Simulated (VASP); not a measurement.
# Si3Ge2H4 in VASP: a series of runs

The runs below take Si3Ge2H4 through single point, with PBEsol, HSE06.

Everything below comes from runs of VASP 6.6.1. Logs are shortened: lines on timing, memory, paths and dates and some standing lists are left out, and cuts for length are marked.

**1. The cell of the first run**

The cell holds a slab with vacuum, 9 atoms: a = 3.917 Å, b = 3.917 Å, c = 37.800 Å, α = 90.00°, β = 90.00°, γ = 90.00°.

**2. Single point, PBEsol**

INCAR

```
PREC = Accurate
ENCUT = 520
EDIFF = 1E-6
ISMEAR = 0
SIGMA = 0.01
LREAL = F
LASPH = T
NELM = 60
ALGO = Normal
ISIF = 2
LWAVE = F
LCHARG = F
LDIPOL = T
IDIPOL = 3
DIPOL = 0.5 0.5 0.500
GGA = PS
NBANDS = 32
LUSENCCL = F
```

KPOINTS

```
Automatic mesh
0
Gamma
  4 4 1
```

POSCAR

```
Si3Ge2H4
1.0
    3.9173715678      0.0000000000      0.0000000000
    0.0000000000      3.9173715678      0.0000000000
    0.0000000000      0.0000000000     37.8000000000
Si Ge H
3 2 4
Direct
    0.0000000000      0.0000000000      0.4277296571
    0.5000000000      0.5000000000      0.5000000000
    0.0000000000      0.0000000000      0.5722703429
    0.5000000000      0.0000000000      0.4635790668
    0.0000000000      0.5000000000      0.5364209332
    0.0000000000      0.7019028765      0.4034029796
    0.0000000000      0.2980971235      0.4034029796
    0.2980971235      0.0000000000      0.5965970204
    0.7019028765      0.0000000000      0.5965970204
```

Potentials or basis: VASP PAW PBE potentials, release 64 (Si, Ge_d, H).

On the command line:

```bash
> cat potpaw_PBE.64/Si/POTCAR potpaw_PBE.64/Ge_d/POTCAR potpaw_PBE.64/H/POTCAR > POTCAR
> mpirun -np 1 vasp_std > vasp.out
```

OUTCAR:

```text
PREC = Accurate
   ENCUT = 520
   EDIFF = 1E-6
   ISMEAR = 0
   LREAL = F
   LASPH = T
   NELM = 60
   ISIF = 2
   GGA = PS

 ion  position               nearest neighbor table
   1  0.000  0.000  0.428-   6 1.49   7 1.49   4 2.38   4 2.38
   2  0.500  0.500  0.500-   4 2.39   5 2.39   4 2.39   5 2.39
   3  0.000  0.000  0.572-   8 1.49   9 1.49   5 2.38   5 2.38
   4  0.500  0.000  0.464-   1 2.38   1 2.38   2 2.39   2 2.39
   5  0.000  0.500  0.536-   3 2.38   3 2.38   2 2.39   2 2.39
   6  0.000  0.702  0.403-   1 1.49
   7  0.000  0.298  0.403-   1 1.49
   8  0.298  0.000  0.597-   3 1.49
   9  0.702  0.000  0.597-   3 1.49

  LATTYP: Found a simple tetragonal cell.
 ALAT       =     3.9173715678
 C/A-ratio  =     9.6493271945

  Lattice vectors:

 A1 = (   3.9173715678,   0.0000000000,   0.0000000000)
 A2 = (   0.0000000000,   3.9173715678,   0.0000000000)
 A3 = (   0.0000000000,   0.0000000000,  37.8000000000)

Analysis of symmetry for initial positions (statically):
=====================================================================
 Subroutine PRICEL returns:
 Original cell was already a primitive cell.

 Routine SETGRP: Setting up the symmetry group for a
 simple tetragonal supercell.

 Subroutine GETGRP returns: Found  8 space group operations
 (whereof  8 operations were pure point group operations)
 out of a pool of 16 trial point group operations.

The static configuration has the point symmetry D_2d.

Analysis of symmetry for dynamics (positions and initial velocities):
=====================================================================
 Subroutine PRICEL returns:
 Original cell was already a primitive cell.

 Routine SETGRP: Setting up the symmetry group for a
 simple tetragonal supercell.

 Subroutine GETGRP returns: Found  8 space group operations
 (whereof  8 operations were pure point group operations)
 out of a pool of 16 trial point group operations.

The dynamic configuration has the point symmetry D_2d.

 Subroutine INISYM returns: Found  8 space group operations
 (whereof  8 operations are pure point group operations),
 and found     1 'primitive' translations

----------------------------------------------------------------------------------------

                                     Primitive cell

  volume of cell :     580.0712

  direct lattice vectors                    reciprocal lattice vectors
     3.917371568  0.000000000  0.000000000     0.255273206  0.000000000  0.000000000
     0.000000000  3.917371568  0.000000000     0.000000000  0.255273206  0.000000000
     0.000000000  0.000000000 37.800000000     0.000000000  0.000000000  0.026455026

  length of vectors
     3.917371568  3.917371568 37.800000000     0.255273206  0.255273206  0.026455026

  position of ions in fractional coordinates (direct lattice)
     0.000000000  0.000000000  0.427729657
     0.500000000  0.500000000  0.500000000
     0.000000000  0.000000000  0.572270343
     0.500000000  0.000000000  0.463579067
     0.000000000  0.500000000  0.536420933
     0.000000000  0.701902877  0.403402980
     0.000000000  0.298097123  0.403402980
     0.298097123  0.000000000  0.596597020
     0.701902877  0.000000000  0.596597020

  ion indices of the primitive-cell ions
   primitive index   ion index
                 1           1
                 2           2
                 3           3
                 4           4
                 5           5
                 6           6
                 7           7
                 8           8
                 9           9

----------------------------------------------------------------------------------------

 KPOINTS: Automatic mesh

Automatic generation of k-mesh.
 Grid dimensions read from file:
 generate k-points for:    4    4    1

 Generating k-lattice:

  Cartesian coordinates                     Fractional coordinates (reciprocal lattice)
     0.063818302  0.000000000  0.000000000     0.250000000  0.000000000  0.000000000
     0.000000000  0.063818302  0.000000000     0.000000000  0.250000000  0.000000000
     0.000000000  0.000000000  0.026455026     0.000000000  0.000000000  1.000000000

  Length of vectors
     0.063818302  0.063818302  0.026455026

  Shift w.r.t. Gamma in fractional coordinates (k-lattice)
     0.000000000  0.000000000  0.000000000

 Subroutine IBZKPT returns following result:
 ===========================================

 Found      6 irreducible k-points:

 Following reciprocal coordinates:
            Coordinates               Weight
  0.000000  0.000000  0.000000      1.000000
  0.250000  0.000000  0.000000      4.000000
  0.500000  0.000000  0.000000      2.000000
  0.250000  0.250000  0.000000      4.000000
  0.500000  0.250000  0.000000      4.000000
  0.500000  0.500000  0.000000      1.000000
   k-points           NKPTS =      6   k-points in BZ     NKDIM =      6   number of bands    NBANDS=     32
   number of dos      NEDOS =    301   number of ions     NIONS =      9
   total plane-waves  NPLWV = 259200
   dimension x,y,z NGX =    30 NGY =   30 NGZ =  288
   dimension x,y,z NGXF=    60 NGYF=   60 NGZF=  576
   ions per type =               3   2   4
   NGX,Y,Z   is equivalent  to a cutoff of  12.73, 12.73, 12.67 a.u.
   NGXF,Y,Z  is equivalent  to a cutoff of  25.46, 25.46, 25.33 a.u.
 SYSTEM =  unknown system
   PREC   = accura    normal or accurate (medium, high low for compatibility)
   ISTART =      0    job   : 0-new  1-cont  2-samecut
   ICHARG =      2    charge: 1-file 2-atom 10-const
   ISPIN  =      1    spin polarized calculation?
   LNONCOLLINEAR =      F non collinear calculations
   LSORBIT =      F    spin-orbit coupling
   LASPH  =      T    aspherical Exc in radial PAW
   ENCUT  =  520.0 eV  38.22 Ry    6.18 a.u.   7.28  7.28 70.28*2*pi/ulx,y,z
   NELM   =     60;   NELMIN=  2; NELMDL= -5     # of ELM steps
   EDIFF  = 0.1E-05   stopping-criterion for ELM
   LREAL  =      F    real-space projection
   EDIFFG = 0.1E-04   stopping-criterion for IOM
   NSW    =      0    number of steps for IOM
   IBRION =     -1    ionic relax: 0-MD 1-quasi-New 2-CG
   NFREE  =      0    steps in history (QN), initial steepest desc. (CG)
   ISIF   =      2    stress and relaxation
   ISYM   =      2    0-nonsym 1-usesym 2-fastsym
   POTIM  = 0.5000    time-step for ionic-motion
   TEBEG  =    0.0;   TEEND  =   0.0 temperature during run
   PSTRESS=    0.0 pullay stress
   NELECT =      44.0000    total number of electrons
   NUPDOWN=      -1.0000    fix difference up-down
   EMIN   =  10.00;   EMAX   =-10.00  energy-range for DOS
   EFERMI =   0.00;   METHOD = LEGACY
   ISMEAR =     0;   SIGMA  =   0.01  broadening in eV -4-tet -1-fermi 0-gaus
   EFERMI_NEDOS =   21; number of points for ismear=-14 and -15
   IALGO  =     38    algorithm
   IMIX   =      4    mixing-type and parameters
     AMIX     =   0.40;   BMIX     =  1.00
     AMIX_MAG =   1.60;   BMIX_MAG =  1.00
  volume/ion in A,a.u.               =      64.45       434.95
  Fermi-wavevector in a.u.,A,eV,Ry     =   0.692998  1.309576  6.534146  0.480246
  Thomas-Fermi vector in A             =   1.775088
   LORBIT       =      0    0 simple, 1 ext, 2 COOP (PROOUT), +10 PAW based schemes
   GGA     = PS    functional components
   LHFCALC =     F    Hartree Fock is set to
   AEXX    =    0.0000 exact exchange contribution
   IVDW    =     0    specifies the selected vdW correction
   LEPSILON=     F    determine dielectric tensor
   LRPA    =     F    only Hartree local field effects (RPA)
 non-spin polarized calculation
 Gauss-broadening in eV      SIGMA  =   0.01
  energy-cutoff  :      520.00
  volume of cell :      580.07
 maximum number of plane-waves:     15666
 NGX is ok and might be reduce to    30
   NGX = 15   NGY = 15   NGZ =141

 number of electron      44.0000052 magnetization

 dipolmoment           0.000000      0.000000     -0.000000 electrons x Angstroem

 Free energy of the ion-electron system (eV)
  ---------------------------------------------------
  ext. energy  EPLUGINS =         0.00000000
  ---------------------------------------------------
  free energy    TOTEN  =       -39.14011570 eV

  energy without entropy =      -39.14011570  energy(sigma->0) =      -39.14011570

 E-fermi :  -3.1653     XC(G=0):  -2.3909

 val. band max:       -3.2189705509   @ k =   0.0000   0.0000   0.0000
 cond. band min:      -1.4721344509   @ k =   0.0000   0.0000   0.0000
 fundamental gap:      1.7468360999
 Fermi energy:        -3.1653399571

 k-point     1 :       0.0000    0.0000    0.0000
  band No.  band energies     occupation
      1     -26.7159      2.00000
      2     -26.7123      2.00000
      3     -26.7097      2.00000
      4     -26.7097      2.00000
      5     -26.7025      2.00000
      6     -26.7025      2.00000
[... 24 lines left out ...]
     31       1.6901      0.00000
     32       1.9331      0.00000

 k-point     2 :       0.2500    0.0000    0.0000
  band No.  band energies     occupation
      1     -26.7132      2.00000
      2     -26.7101      2.00000
      3     -26.7089      2.00000
      4     -26.7089      2.00000
      5     -26.7047      2.00000
      6     -26.7032      2.00000
[... 24 lines left out ...]
     31       2.4612      0.00000
     32       2.5004      0.00000

 k-point     3 :       0.5000    0.0000    0.0000
  band No.  band energies     occupation
      1     -26.7130      2.00000
      2     -26.7084      2.00000
      3     -26.7079      2.00000
      4     -26.7065      2.00000
      5     -26.7062      2.00000
      6     -26.7043      2.00000
[... 24 lines left out ...]
     31       3.0851      0.00000
     32       3.4927      0.00000

 k-point     4 :       0.2500    0.2500    0.0000
  band No.  band energies     occupation
      1     -26.7143      2.00000
      2     -26.7086      2.00000
      3     -26.7076      2.00000
      4     -26.7056      2.00000
      5     -26.7052      2.00000
      6     -26.7030      2.00000
[... 24 lines left out ...]
     31       2.8405      0.00000
     32       3.1053      0.00000

 k-point     5 :       0.5000    0.2500    0.0000
  band No.  band energies     occupation
      1     -26.7159      2.00000
      2     -26.7097      2.00000
      3     -26.7057      2.00000
      4     -26.7051      2.00000
      5     -26.7024      2.00000
      6     -26.7015      2.00000
[... 24 lines left out ...]
     31       3.2225      0.00000
     32       3.4445      0.00000

 k-point     6 :       0.5000    0.5000    0.0000
  band No.  band energies     occupation
      1     -26.7182      2.00000
      2     -26.7113      2.00000
      3     -26.7048      2.00000
      4     -26.7046      2.00000
      5     -26.6981      2.00000
      6     -26.6981      2.00000
[... 24 lines left out ...]
     31       4.4141      0.00000
     32       4.4845      0.00000

------------------------ aborting loop because EDIFF is reached ----------------------------------------

 vacuum level on the upper side and lower side of the slab       (xc-potential included)        -0.006        -0.006

  FORCE on cell =-STRESS in cart. coord.  units (eV):
  Direction    XX          YY          ZZ          XY          YZ          ZX
  --------------------------------------------------------------------------------------
  -------------------------------------------------------------------------------------
  Total        3.1101464      3.1101464     -0.3812421      0.0000000      0.0000000      0.0000000
  in kB        8.5903345      8.5903345     -1.0530041      0.0000000      0.0000000      0.0000000
  external PRESSURE =       5.3758883 kB  Pullay stress =       0.0000000 kB

 VOLUME and BASIS-vectors are now :
 -----------------------------------------------------------------------------
  energy-cutoff  :      520.00
  volume of cell :      580.07
      direct lattice vectors                 reciprocal lattice vectors
     3.917371568  0.000000000  0.000000000     0.255273206  0.000000000  0.000000000
     0.000000000  3.917371568  0.000000000     0.000000000  0.255273206  0.000000000
     0.000000000  0.000000000 37.800000000     0.000000000  0.000000000  0.026455026

 POSITION                                       TOTAL-FORCE (eV/Angst)
 -----------------------------------------------------------------------------------
      0.00000      0.00000     16.16818         0.000000      0.000000      0.019159
      1.95869      1.95869     18.90000         0.000000      0.000000      0.000000
      0.00000      0.00000     21.63182         0.000000      0.000000     -0.019159
      1.95869      0.00000     17.52329         0.000000      0.000000      0.018945
      0.00000      1.95869     20.27671         0.000000      0.000000     -0.018945
      0.00000      2.74961     15.24863        -0.000000      0.012531      0.010873
      0.00000      1.16776     15.24863         0.000000     -0.012531      0.010873
      1.16776      0.00000     22.55137        -0.012531     -0.000000     -0.010873
      2.74961      0.00000     22.55137         0.012531     -0.000000     -0.010873
 -----------------------------------------------------------------------------------
    total drift:                                0.000000      0.000000      0.000000

  FREE ENERGIE OF THE ION-ELECTRON SYSTEM (eV)
  ---------------------------------------------------
  free  energy   TOTEN  =       -39.1401156955 eV

  energy  without entropy=      -39.1401156955  energy(sigma->0) =      -39.14011570

 vacuum level on the upper side and lower side of the slab         1.877         1.877
```

Run time: 20 s. Hardware: 1 × NVIDIA H100 80GB with 1 thread of AMD EPYC 7R13 (Zen 3), shared host; peak memory 1.5 GiB.

Results:

```yaml
Free_energy: -39.1401 eV
Largest_force: 0.019 eV/Å
Band_gap_on_the_k_mesh: 1.75 eV, direct
```

Forces in eV/Å, atoms in the order of the input:
```
Si   0.000  0.000  0.019
Si   0.000  0.000  0.000
Si   0.000  0.000 -0.019
Ge   0.000  0.000  0.019
Ge   0.000  0.000 -0.019
H    0.000  0.013  0.011
H    0.000 -0.013  0.011
H   -0.013  0.000 -0.011
H    0.013  0.000 -0.011
```

Caveat: the PAW data sets were made with another functional, which shifts forces and pressure a little.

**3. Single point, HSE06**

POSCAR is that of step 2.

INCAR.step1

```
SYSTEM = Si3Ge2H4
ALGO = Normal
DIPOL = 0.5 0.5 0.500
EDIFF = 1E-5
ENCUT = 520
GGA = PE
IDIPOL = 3
ISIF = 2
ISMEAR = 0
LASPH = .True.
LDIPOL = .True.
LREAL = .False.
LUSENCCL = .False.
LWAVE = .True.
NBANDS = 32
NELM = 60
PREC = Accurate
SIGMA = 0.01
```

INCAR.step2

```
SYSTEM = Si3Ge2H4
ALGO = Normal
DIPOL = 0.5 0.5 0.500
EDIFF = 1E-6
ENCUT = 520
GGA = PE
HFSCREEN = 0.2079
IDIPOL = 3
ISIF = 2
ISMEAR = 0
ISTART = 1
LASPH = .True.
LCHARG = .True.
LDIPOL = .True.
LELF = .True.
LHFCALC = .True.
LREAL = .False.
LUSENCCL = .False.
LVACPOTAV = .True.
LVHAR = .True.
LWAVE = .False.
NBANDS = 32
NELM = 60
PREC = Accurate
PRECFOCK = Fast
SIGMA = 0.01
```

KPOINTS

```
k-points
0
Gamma
  6 6 1
  0 0 0
```

Potentials or basis: VASP PAW PBE potentials, release 64 (Si, Ge_d, H).

On the command line:

```bash
> cat potpaw_PBE.64/Si/POTCAR potpaw_PBE.64/Ge_d/POTCAR potpaw_PBE.64/H/POTCAR > POTCAR
> cp INCAR.step1 INCAR
> mpirun -np 1 vasp_std > vasp.out
> cp INCAR.step2 INCAR
> mpirun -np 1 vasp_std > vasp.out
```

It took 17 min on 1 × NVIDIA H100 80GB with 1 thread of AMD EPYC 7R13 (Zen 3), shared host; peak memory 1.6 GiB.

It converged, with:

```yaml
Free_energy: -44.3319 eV
Largest_force: 0.414 eV/Å
Band_gap_on_the_k_mesh: 2.51 eV, direct
Ionisation_potential_of_the_upper_face: 5.59 eV
```

Forces in eV/Å, atoms in the order of the input:
```
Si   0.000  0.000 -0.414
Si   0.000  0.000  0.000
Si   0.000  0.000  0.414
Ge   0.000  0.000 -0.012
Ge   0.000  0.000  0.012
H    0.000  0.323  0.186
H    0.000 -0.323  0.186
H   -0.323  0.000 -0.186
H    0.323  0.000 -0.186
```

Levels at points of the mesh, in eV from the valence-band top:
| k point | band 19 | band 20 | band 21 | band 22 | band 23 | band 24 | band 25 | band 26 |
| --- | --- | --- | --- | --- | --- | --- | --- | --- |
| (0.00, 0.00, 0.00) | -1.53 | -1.01 | 0.00 | 0.00 | 2.51 | 2.54 | 3.60 | 3.70 |
| (0.50, 0.00, 0.00) | -1.82 | -1.57 | -0.65 | -0.55 | 2.98 | 3.60 | 4.74 | 4.90 |
| (0.50, 0.50, 0.00) | -2.91 | -2.72 | -2.72 | -2.61 | 2.99 | 2.99 | 3.49 | 4.17 |

Caveat: the PAW data sets were made with another functional, which shifts forces and pressure a little.
